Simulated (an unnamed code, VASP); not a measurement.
# In2S3: VASP beside the unnamed code, part 2 of 2

Wanted: the spread between two codes on one cell, functional and k mesh. Of the first pair: The structure shown is the start of the unnamed-code relaxation below; VASP solves that cell, so the two are compared at the walk's first step.

VASP 6.6.1 and the unnamed code.

So far: Starting point; the unnamed code: relaxation, PBE; VASP: single point, PBE, start cell, pair 1.

### Step 3. VASP: single point, PBE, start cell, pair 1 (continued)

Level of this step: PBE; plane waves and PAW (S, In_d) (VASP).

Numbers of over 12 decimals in the logs are rounded to 6 here.

Parts of OUTCAR (step 3):

```text
ion  position               nearest neighbor table
   1  0.000  0.000  0.583-   4 2.59   4 2.59   4 2.59
   2  0.333  0.667  0.490-   4 2.55   5 2.84   5 2.84   5 2.84
   3  0.000  0.000  0.417-   5 2.62   5 2.62   5 2.62
   4  0.333  0.667  0.553-   2 2.55   1 2.59   1 2.59   1 2.59
   5  0.667  0.333  0.449-   3 2.62   3 2.62   3 2.62   2 2.84   2 2.84   2 2.84

  LATTYP: Found a hexagonal cell.
 ALAT       =     3.9300000000
 C/A-ratio  =    10.3816793893

 Subroutine GETGRP returns: Found  6 space group operations
 (whereof  6 operations were pure point group operations)

The static configuration has the point symmetry C_3v.

 Found      7 irreducible k-points:

   k-points           NKPTS =      7   k-points in BZ     NKDIM =      7   number of bands    NBANDS=     28

   dimension x,y,z NGX =    28 NGY =   28 NGZ =  270
   dimension x,y,z NGXF=    56 NGYF=   56 NGZF=  540

   ENCUT  =  400.0 eV  29.40 Ry    5.42 a.u.   6.41  6.41 66.53*2*pi/ulx,y,z

   NELECT =      44.0000    total number of electrons

 k-points in reciprocal lattice and weights: Automatic mesh
   0.00000000  0.00000000  0.00000000       0.028
   0.16666667  0.00000000  0.00000000       0.167
   0.33333333  0.00000000  0.00000000       0.167
   0.50000000  0.00000000  0.00000000       0.083
   0.16666667  0.16666667  0.00000000       0.167
   0.33333333  0.16666667  0.00000000       0.333
   0.33333333  0.33333333  0.00000000       0.056

 dipolmoment           0.000000      0.000000     -0.107853 electrons x Angstroem

 average (electrostatic) potential at core
       1 -95.3409       2 -94.2902       3 -93.8815       4-105.1151       5-104.0265

 E-fermi :  -3.3964

 k-point     1 :       0.0000    0.0000    0.0000
  band No.  band energies     occupation
    ...
     18      -4.9512      2.00000
     19      -4.1602      2.00000
     20      -4.1602      2.00000
     21      -3.8963      2.00000
     22      -3.8963      2.00000
     23      -2.9901      0.00000
     24      -1.4279      0.00000
     25       0.3170      0.00000
     26       1.0431      0.00000
     27       1.2901      0.00000
    ...

 k-point     2 :       0.1667    0.0000    0.0000
  band No.  band energies     occupation
    ...
     18      -5.4152      2.00000
     19      -4.8656      2.00000
     20      -4.5633      2.00000
     21      -4.4167      2.00000
     22      -3.8601      2.00000
     23      -2.3181      0.00000
     24      -0.8025      0.00000
     25       0.2253      0.00000
     26       1.1387      0.00000
     27       1.4856      0.00000
    ...

 k-point     3 :       0.3333    0.0000    0.0000
  band No.  band energies     occupation
    ...
     18      -6.1081      2.00000
     19      -5.5607      2.00000
     20      -5.1112      2.00000
     21      -4.5215      2.00000
     22      -3.9620      2.00000
     23      -2.0612      0.00000
     24      -1.3114      0.00000
     25      -0.5691      0.00000
     26       1.3060      0.00000
     27       1.9730      0.00000
    ...

  Total       -1.5275507     -1.5275508     -5.5450054      0.0000000      0.0000000      0.0000000
  in kB       -4.4846680     -4.4846684    -16.2793341      0.0000000      0.0000000      0.0000000
  external PRESSURE =      -8.4162235 kB  Pullay stress =       0.0000000 kB

  energy-cutoff  :      400.00
  volume of cell :      545.73
      direct lattice vectors                 reciprocal lattice vectors
     3.930000000  0.000000000  0.000000000     0.254452926  0.146908458  0.000000000
    -1.965000000  3.403480000  0.000000000     0.000000000  0.293816917  0.000000000
     0.000000000  0.000000000 40.800000000     0.000000000  0.000000000  0.024509804

 POSITION                                       TOTAL-FORCE (eV/Angst)
 -----------------------------------------------------------------------------------
      0.00000      0.00000     23.80000        -0.000000     -0.000000     -0.685645
     -0.00000      2.26899     20.00000         0.000000     -0.000000      0.555369
      0.00000      0.00000     17.00000        -0.000000     -0.000000      0.691644
     -0.00000      2.26899     22.55000         0.000000     -0.000000     -0.415920
      1.96500      1.13449     18.30000        -0.000000      0.000000     -0.145448
 -----------------------------------------------------------------------------------
    total drift:                               -0.000000     -0.000207     -0.002398

  FREE ENERGIE OF THE ION-ELECTRON SYSTEM (eV)
  ---------------------------------------------------
  free  energy   TOTEN  =       -19.9775987662 eV

  energy  without entropy=      -19.9775987661  energy(sigma->0) =      -19.97759877

 vacuum level on the upper side and lower side of the slab         1.602         3.061

 total charge
# of ion       s       p       d       tot
------------------------------------------
    1        1.356   2.315   0.000   3.671
    2        1.351   2.319   0.000   3.670
    3        1.358   2.308   0.000   3.666
    4        0.793   0.593   9.910  11.296
    5        0.741   0.549   9.926  11.216
--------------------------------------------------
tot          5.598   8.085  19.837  33.520

[... 3 further parts left out ...]
```

### Step 4. Side by side

Known differences besides the potentials themselves: the unnamed code cuts the interaction across the vacuum, VASP repeats the sheet with a dipole correction (LDIPOL); the cutoff is 420 eV in the unnamed code and 400 eV in VASP. Total energies have different zeros and are not compared.

Forces (eV/Å; atoms numbered as in POSCAR):

```tsv
atom	unnamed code x, y, z	VASP x, y, z
S1	0.000, 0.000, -0.688	0.000, 0.000, -0.686
S2	0.000, 0.000, 0.545	0.000, 0.000, 0.555
S3	0.000, 0.000, 0.684	0.000, 0.000, 0.692
In4	0.000, 0.000, -0.412	0.000, 0.000, -0.416
In5	0.000, 0.000, -0.129	0.000, 0.000, -0.145
```

The forces differ by 5.5 meV/Å r.m.s., which is 1.8 % of the r.m.s. force of 0.311 eV/Å (both taken over all components). Where the cell holds vacuum, a pressure given here is an average over it and none of the material.

### Step 5. The unnamed code: relaxation, PBE

This run makes the geometry at which the two programs are then compared.

The structure compared here is the end of the unnamed-code relaxation.

This is the run of step 2 again, met here at its other cell.

### Step 6. VASP: single point, PBE, relaxed cell, pair 2

The same cell, functional, mesh and smearing now go to VASP, with its own data sets.

INCAR

```
SYSTEM = In2S3
PREC = Accurate
ENCUT = 400
EDIFF = 1E-06
NELM = 120
ISMEAR = -1
SIGMA = 0.02
LREAL = .FALSE.
ALGO = Normal
GGA = PE
NBANDS = 28
LORBIT = 11
LWAVE = .FALSE.
LCHARG = .FALSE.
ISIF = 2
LDIPOL = .TRUE.
IDIPOL = 3
DIPOL = 0.5 0.5 0.498
LVHAR = .TRUE.
LASPH = .TRUE.
GGA_COMPAT = .FALSE.
EFERMI = MIDGAP
NELMDL = -8
KPAR = 2
```

POSCAR

```
In2S3
1.0
    3.9282506476      0.0000000000      0.0000000000
   -1.9641253238      3.4019648532      0.0000000000
    0.0000000000      0.0000000000     40.8000000000
S In
3 2
Direct
    0.0000000000      0.0000000000      0.5780453577
    0.3333333333      0.6666666667      0.4908978619
    0.0000000000      0.0000000000      0.4214813464
    0.3333333333      0.6666666667      0.5499782900
    0.6666666667      0.3333333333      0.4510187127
```

KPOINTS

```
Automatic mesh
0
Gamma
6 6 1
0 0 0
```

PAW data sets: S and In_d (PBE family, release 64).

On the command line:

```sh
$ mpirun -np 2 vasp_std
```

Log:

```text
[... set-up lines as in an earlier step ...]
 entering main loop
       N       E                     dE             d eps       ncg     rms          rms(c)
DAV:   1     0.322572662302E+03    0.32257E+03   -0.15367E+04   472   0.975E+02
DAV:   2     0.220811765696E+02   -0.30049E+03   -0.29775E+03   520   0.270E+02
DAV:   3    -0.198629718895E+02   -0.41944E+02   -0.41738E+02   496   0.119E+02
DAV:   4    -0.213985166842E+02   -0.15355E+01   -0.15326E+01   508   0.288E+01
[...]
DAV:  25    -0.201541710993E+02   -0.31516E-05   -0.43692E-08   308   0.116E-03    0.330E-04
DAV:  26    -0.201541738805E+02   -0.27812E-05   -0.38162E-08   312   0.839E-04    0.544E-04
DAV:  27    -0.201541748136E+02   -0.93305E-06   -0.91001E-09   268   0.592E-04
   1 F= -.20154175E+02 E0= -.20154175E+02  d E =-.568923E-13
```

Parts of OUTCAR (step 6):

```text
  Total       -0.0385889     -0.0385889     -0.0664974      0.0000000      0.0000000      0.0000000
  in kB       -0.1133925     -0.1133925     -0.1954006      0.0000000      0.0000000      0.0000000
  external PRESSURE =      -0.1407285 kB  Pullay stress =       0.0000000 kB

 POSITION                                       TOTAL-FORCE (eV/Angst)
 -----------------------------------------------------------------------------------
      0.00000      0.00000     23.58425        -0.000000      0.000000      0.005165
     -0.00000      2.26798     20.02863         0.000000     -0.000000      0.015085
      0.00000      0.00000     17.19644        -0.000000     -0.000000      0.008899
     -0.00000      2.26798     22.43911        -0.000000     -0.000000     -0.014522
      1.96413      1.13399     18.40156        -0.000000      0.000000     -0.014627
 -----------------------------------------------------------------------------------
    total drift:                                0.000001      0.000000      0.000542

  FREE ENERGIE OF THE ION-ELECTRON SYSTEM (eV)
  ---------------------------------------------------
  free  energy   TOTEN  =       -20.1541748136 eV

  energy  without entropy=      -20.1541748136  energy(sigma->0) =      -20.15417481

[... 1 part as in an earlier step ...]

[... 2 further parts left out ...]
[key lines of the parts left out:]
E-fermi :  -3.4057
```

### Step 7. Side by side

Both answers:

```tsv
quantity	unnamed code	VASP	difference
gap on the k mesh (eV)	1.163	1.163	0.000
```

The largest component of a force difference here is 19 meV/Å. A gap on the mesh is an upper bound, since the band edges may lie between its points. Where the cell holds vacuum, a pressure given here is an average over it and none of the material.

### Step 8. What came out

```
r.m.s. force difference (single point, PBE, start cell, pair 1)           : 1.8 % of the r.m.s. force
difference in gap on the k mesh (single point, PBE, relaxed cell, pair 2) : -3.6e-4 eV
r.m.s. force difference (single point, PBE, relaxed cell, pair 2)         : 8.0 meV/Å
```

**Reading.** The r.m.s. force difference is 8.0 meV/Å (single point, PBE, relaxed cell, pair 2), within the 12 meV/Å picked in this series as the mark of a large difference. Such differences can come from data sets, numerical settings and the points named under the comparisons, not from the functional's error against experiment.

[Lines on the potential files, build, host, timing and source positions are cut from VASP's logs without a mark.]

[Logs are printed without paths, hosts, clocks, repeated set-up lines and the standing remarks that a program may print on its own settings, such as how far it seeks lower states.]

[Hosts, paths, dates, database ids (printed as entryN), source tags and the programs' standing remarks are cut or masked in the printed files.]

[VASP runs that did not converge can be left out without a line of their own.]
